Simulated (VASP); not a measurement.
# SrTl (Pm-3m) in VASP: elastic constants with LDA

Aim: the elastic constants of SrTl with LDA.

All numbers are computed with VASP 6.6.1; they aren't measurements. Logs are shortened: lines on timing, memory, paths and dates and some standing lists are left out, and cuts for length are marked.

## Step 1: The structure

The structure is cubic, space group Pm-3m (No. 221). Conventional cell: a = 4.032 Å, b = 4.032 Å, c = 4.032 Å, α = 90.00°, β = 90.00°, γ = 90.00°. Sr (site symmetry m-3m) is surrounded by 8 Tl at 3.49 Å. Around Tl (site symmetry m-3m) lie 8 Sr at 3.49 Å.

## Step 2: Elastic constants, LDA

Input file INCAR:

```
SYSTEM = SrTl
PREC = Accurate
ENCUT = 600
EDIFF = 1E-8
ISMEAR = -1
SIGMA = 0.05
LREAL = .FALSE.
LASPH = .TRUE.
NELM = 100
ALGO = Normal
ISIF = 3
LWAVE = .FALSE.
LCHARG = .FALSE.
GGA = CA
NBANDS = 18
IBRION = 6
NFREE = 2
POTIM = 0.015
NSW = 1
```

Input file KPOINTS:

```
regular mesh
0
G
  5 5 5
  0 0 0
```

Input file POSCAR:

```
SrTl
1.0
    4.0320000000      0.0000000000      0.0000000000
    0.0000000000      4.0320000000      0.0000000000
    0.0000000000      0.0000000000      4.0320000000
Sr Tl
1 1
Direct
    0.0000000000      0.0000000000      0.0000000000
    0.5000000000      0.5000000000      0.5000000000
```

Potentials or basis: VASP PAW LDA potentials, release 64 (Sr_sv, Tl_d).

Command:

```console
$ cat potpaw_LDA.64/Sr_sv/POTCAR potpaw_LDA.64/Tl_d/POTCAR > POTCAR
$ mpirun -np 1 vasp_std > vasp.out
```

OUTCAR:

```text
SYSTEM = SrTl
   PREC = Accurate
   ENCUT = 600
   EDIFF = 1E-8
   ISMEAR = -1
   LREAL = .FALSE.
   LASPH = .TRUE.
   NELM = 100
   ISIF = 3
   GGA = CA
   IBRION = 6
   NFREE = 2
   POTIM = 0.015
   NSW = 1

 ion  position               nearest neighbor table
   1  0.000  0.000  0.000-   2 3.49   2 3.49   2 3.49   2 3.49   2 3.49   2 3.49   2 3.49   2 3.49

   2  0.500  0.500  0.500-   1 3.49   1 3.49   1 3.49   1 3.49   1 3.49   1 3.49   1 3.49   1 3.49

  LATTYP: Found a simple cubic cell.
 ALAT       =     4.0320000000

  Lattice vectors:

 A1 = (   4.0320000000,   0.0000000000,   0.0000000000)
 A2 = (   0.0000000000,   4.0320000000,   0.0000000000)
 A3 = (   0.0000000000,   0.0000000000,   4.0320000000)

Analysis of symmetry for initial positions (statically):
=====================================================================
 Subroutine PRICEL returns:
 Original cell was already a primitive cell.

 Routine SETGRP: Setting up the symmetry group for a
 simple cubic supercell.

 Subroutine GETGRP returns: Found 48 space group operations
 (whereof 48 operations were pure point group operations)
 out of a pool of 48 trial point group operations.

The static configuration has the point symmetry O_h .

Analysis of symmetry for dynamics (positions and initial velocities):
=====================================================================
 Subroutine PRICEL returns:
 Original cell was already a primitive cell.

 Routine SETGRP: Setting up the symmetry group for a
 simple cubic supercell.

 Subroutine GETGRP returns: Found 48 space group operations
 (whereof 48 operations were pure point group operations)
 out of a pool of 48 trial point group operations.

The dynamic configuration has the point symmetry O_h .

 Subroutine INISYM returns: Found 48 space group operations
 (whereof 48 operations are pure point group operations),
 and found     1 'primitive' translations

----------------------------------------------------------------------------------------

                                     Primitive cell

  volume of cell :      65.5483

  direct lattice vectors                    reciprocal lattice vectors
     4.032000000  0.000000000  0.000000000     0.248015873  0.000000000  0.000000000
     0.000000000  4.032000000  0.000000000     0.000000000  0.248015873  0.000000000
     0.000000000  0.000000000  4.032000000     0.000000000  0.000000000  0.248015873

  length of vectors
     4.032000000  4.032000000  4.032000000     0.248015873  0.248015873  0.248015873

  position of ions in fractional coordinates (direct lattice)
     0.000000000  0.000000000  0.000000000
     0.500000000  0.500000000  0.500000000

  ion indices of the primitive-cell ions
   primitive index   ion index
                 1           1
                 2           2

----------------------------------------------------------------------------------------

 KPOINTS: regular mesh

Automatic generation of k-mesh.
 Grid dimensions read from file:
 generate k-points for:    5    5    5

 Generating k-lattice:

  Cartesian coordinates                     Fractional coordinates (reciprocal lattice)
     0.049603175  0.000000000  0.000000000     0.200000000  0.000000000  0.000000000
     0.000000000  0.049603175  0.000000000     0.000000000  0.200000000  0.000000000
     0.000000000  0.000000000  0.049603175     0.000000000  0.000000000  0.200000000

  Length of vectors
[... 65 lines left out ...]
   GGA     = CA    functional components
   LHFCALC =     F    Hartree Fock is set to
   AEXX    =    0.0000 exact exchange contribution
   IVDW    =     0    specifies the selected vdW correction
   LEPSILON=     F    determine dielectric tensor
   LRPA    =     F    only Hartree local field effects (RPA)
 finite differences with symmetry
 non-spin polarized calculation
  energy-cutoff  :      600.00
  volume of cell :       65.55
 maximum number of plane-waves:      2203
   NGX = 17   NGY = 17   NGZ = 17

--------------------------------------- Ionic step        1  -------------------------------------------

 number of electron      23.0000003 magnetization

 Free energy of the ion-electron system (eV)
  ---------------------------------------------------
  ext. energy  EPLUGINS =         0.00000000
  ---------------------------------------------------
  free energy    TOTEN  =        -5.81067620 eV

  energy without entropy =       -5.78575110  energy(sigma->0) =       -5.79821365

------------------------ aborting loop because EDIFF is reached ----------------------------------------

  FORCE on cell =-STRESS in cart. coord.  units (eV):
  Direction    XX          YY          ZZ          XY          YZ          ZX
  --------------------------------------------------------------------------------------
  -------------------------------------------------------------------------------------
  Total       -0.4655950     -0.4655950     -0.4655950      0.0000000      0.0000000      0.0000000
  in kB      -11.3803946    -11.3803946    -11.3803946      0.0000000      0.0000000      0.0000000
  external PRESSURE =     -11.3803946 kB  Pullay stress =       0.0000000 kB
[... 89 lines left out ...]
  FREE ENERGIE OF THE ION-ELECTRON SYSTEM (eV)
  ---------------------------------------------------
  free  energy   TOTEN  =        -5.8178721669 eV

  energy  without entropy=       -5.7932419255  energy(sigma->0) =       -5.80555705

[... ionic steps 4 to 14 ...]

--------------------------------------- Ionic step       15  -------------------------------------------

 number of electron      23.0000003 magnetization

------------------------ aborting loop because EDIFF is reached ----------------------------------------
[... 67 lines left out ...]
--------------------------------------- Ionic step       17  -------------------------------------------

 number of electron      23.0000003 magnetization

 Free energy of the ion-electron system (eV)
  ---------------------------------------------------
  ext. energy  EPLUGINS =         0.00000000
  ---------------------------------------------------
  free energy    TOTEN  =        -5.81052785 eV

  energy without entropy =       -5.78563120  energy(sigma->0) =       -5.79807953

 E-fermi :   4.3917     XC(G=0):  -9.5909

 val. band max:        4.2842112036   @ k =   0.2000   0.2000   0.2000
 cond. band min:       4.4378108642   @ k =   0.2000   0.2000   0.0000
 fundamental gap:      0.1535996605
 Fermi energy:         4.3917208916

 k-point     1 :       0.0000    0.0000    0.0000
  band No.  band energies     occupation
      1     -31.3782      2.00000
      2     -13.4291      2.00000
      3     -13.4291      2.00000
      4     -13.4290      2.00000
      5      -7.2109      2.00000
      6      -7.2108      2.00000
[... 396 lines left out ...]
  FREE ENERGIE OF THE ION-ELECTRON SYSTEM (eV)
  ---------------------------------------------------
  free  energy   TOTEN  =        -5.8105278506 eV

  energy  without entropy=       -5.7856312030  energy(sigma->0) =       -5.79807953

 INTERNAL STRAIN TENSORS FROM STRAINED CELLS
 ============================================

 INTERNAL STRAIN TENSOR FOR ION    1 for displacements in x,y,z  (eV/Angst):
          X           Y           Z          XY          YZ          ZX
  --------------------------------------------------------------------------------
  x     0.00000     0.00000     0.00000     0.00000     0.00000    -0.00000
  y     0.00000     0.00000     0.00000     0.00000     0.00000     0.00000
  z     0.00000     0.00000     0.00000     0.00000     0.00000     0.00000

 INTERNAL STRAIN TENSORS FROM DISPLACED ATOMS
 ============================================

 INTERNAL STRAIN TENSOR FOR ION    1 for displacements in x,y,z  (eV/Angst):
          X           Y           Z          XY          YZ          ZX
  --------------------------------------------------------------------------------
  x     0.00000     0.00000     0.00000     0.00000     0.00000     0.00000
  y     0.00000     0.00000     0.00000     0.00000     0.00000     0.00000
  z     0.00000     0.00000     0.00000     0.00000     0.00000     0.00000

 INTERNAL STRAIN TENSOR FOR ION    2 for displacements in x,y,z  (eV/Angst):
          X           Y           Z          XY          YZ          ZX
  --------------------------------------------------------------------------------
  x     0.00000     0.00000     0.00000     0.00000     0.00000     0.00000
  y     0.00000     0.00000     0.00000     0.00000     0.00000     0.00000
  z     0.00000     0.00000     0.00000     0.00000     0.00000     0.00000

 Eigenvectors and eigenvalues of the dynamical matrix
 ----------------------------------------------------

   1 f  =    2.298356 THz    14.440994 2PiTHz   76.664892 cm-1     9.505231 meV
             X         Y         Z           dx          dy          dz
      0.000000  0.000000  0.000000    -0.000000   -0.000000    0.836595
      2.016000  2.016000  2.016000    -0.000000   -0.000000   -0.547821
[... 21 lines left out ...]
   6 f/i=    0.000099 THz     0.000623 2PiTHz    0.003307 cm-1     0.000410 meV
             X         Y         Z           dx          dy          dz
      0.000000  0.000000  0.000000    -0.310857   -0.449925   -0.032293
      2.016000  2.016000  2.016000    -0.474720   -0.687096   -0.049315

--------------------------------------------------------------------------------------------------------

 ELASTIC MODULI CONTR FROM IONIC RELAXATION (kBar)
 Direction    XX          YY          ZZ          XY          YZ          ZX
 --------------------------------------------------------------------------------
 XX           0.0000      0.0000      0.0000      0.0000      0.0000      0.0000
 YY           0.0000      0.0000      0.0000      0.0000      0.0000      0.0000
 ZZ           0.0000      0.0000      0.0000      0.0000      0.0000      0.0000
 XY           0.0000      0.0000      0.0000      0.0000      0.0000      0.0000
 YZ           0.0000      0.0000      0.0000      0.0000      0.0000      0.0000
 ZX           0.0000      0.0000      0.0000      0.0000      0.0000      0.0000
 --------------------------------------------------------------------------------

 TOTAL ELASTIC MODULI (kBar)
 Direction    XX          YY          ZZ          XY          YZ          ZX
 --------------------------------------------------------------------------------
 XX          14.4351    398.4556    398.4556     -0.0000     -0.0000      0.0000
 YY         398.4556     14.4351    398.4556     -0.0000     -0.0000     -0.0000
 ZZ         398.4556    398.4556     14.4351     -0.0000      0.0000      0.0000
 XY          -0.0000     -0.0000     -0.0000    177.9771      0.0000      0.0000
 YZ          -0.0000     -0.0000      0.0000      0.0000    177.9771      0.0000
 ZX           0.0000     -0.0000      0.0000      0.0000      0.0000    177.9771
 --------------------------------------------------------------------------------
```

It took 1.9 min on 1 thread of AMD EPYC 9R45 (Zen 5), shared host; peak memory 0.22 GiB.

Results:

```
Elastic constants C11, C12, C44                         : 0, 39, 18 GPa
Voigt bulk modulus                                      : 26 GPa
Highest phonon frequency at Γ, LO-TO splitting left out : 77 cm⁻¹
```

Phonon frequencies in cm⁻¹ (negative: imaginary):
```tsv
q point	frequencies
(0.000, 0.000, 0.000)	0 0 0 77 77 77
```

Elastic tensor in Voigt notation (GPa, in the Cartesian axes of the cell as first typed):
```
 0 39 39  0  0  0
39  0 39  0  0  0
39 39  0  0  0  0
 0  0  0 18  0  0
 0  0  0  0 18  0
 0  0  0  0  0 18
```

Clamped-ion elastic tensor (GPa):
```
 0 39 39  0  0  0
39  0 39  0  0  0
39 39  0  0  0  0
 0  0  0 18  0  0
 0  0  0  0 18  0
 0  0  0  0  0 18
```

On the elastic constants: the cell is under a tension of 1.1 GPa (a pressure of −1.1 GPa), the mean of the first three numbers on the first "in kB" line of OUTCAR. By convention, VASP's IBRION = 6 tables give the curvature of the energy in logarithmic strain, while the moduli and stability follow from the slopes of stress against strain. In a stressed cell the two differ by the pressure in the nine constants of the upper-left block (C11, C12, …, C33). So 1.1 GPa was taken from those nine, and the others, such as C44, are unchanged. That makes C11 0 GPa in place of 1, and the Voigt bulk modulus 26 GPa in place of 27. The table in the OUTCAR excerpt is as VASP printed it.

Caveat: the cell is under stress, which shifts elastic constants; the elastic tensor has a negative eigenvalue, so either the cell is unstable as it stands or the mesh is too thin. The run has no spin-orbit coupling, so splittings on Tl are missing.
